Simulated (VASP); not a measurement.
# BBrCl₂: options of its dispersion term

BBrCl₂, molecule in box, 4 atoms in the cell. PBE with TS with self-consistent screening; PAW potentials Cl, B, Br (PBE set). VASP 6.6.1.

Wanted: energy within 2 meV/atom; pressure within 0.1 GPa.

POSCAR:
```
BBrCl2
1.0
   11.0000000000      0.0000000000      0.0000000000
    0.0000000000     12.0000000000      0.0000000000
    0.0000000000      0.0000000000     12.0000000000
Cl B Br
2 1 1
Direct
    0.5734636400      0.5859208300      0.6152666700
    0.5609363600      0.3904875000      0.4589000000
    0.5239272700      0.5272458300      0.4912083300
    0.4289000000      0.6130125000      0.3904000000
```

## Self-consistent screening

| Self-consistent screening | Energy less reference (meV/atom) | Pressure (GPa) | SCF iterations |
|---|---|---|---|
| default | 0.0 | 0.04 | 25 |
| SCSRAD = 30 | 0.0 | 0.04 | 25 |
| SCSRAD = 60 | 0.0 | 0.04 | 25 |
| LSCALER0 = F | 0.0 | 0.04 | 25 |

Chosen: default.

## The input

INCAR:
```
SYSTEM = BBrCl2
ALGO = Normal
EDIFF = 1E-7
ENCUT = 520
ISIF = 2
ISMEAR = 0
IVDW = 2
LASPH = .True.
LCHARG = .False.
LREAL = .False.
LVDWSCS = .True.
LWAVE = .False.
NELM = 100
PREC = Accurate
SIGMA = 0.02
```

KPOINTS:
```
k-points
0
Gamma
  1 1 1
```

Commands:
```
cat potpaw_PBE.64/Cl/POTCAR potpaw_PBE.64/B/POTCAR potpaw_PBE.64/Br/POTCAR > POTCAR
mpirun -np 1 vasp_std > vasp.out
```

Limits: the k mesh, the cutoff and the smearing weren't tested, and some of these options change the model, not its accuracy.

The chosen input took VASP 6.6.1 199 s on 1 core (Intel Xeon Platinum 8259CL @ 2.50GHz (Skylake/Cascade Lake)), a shared host.
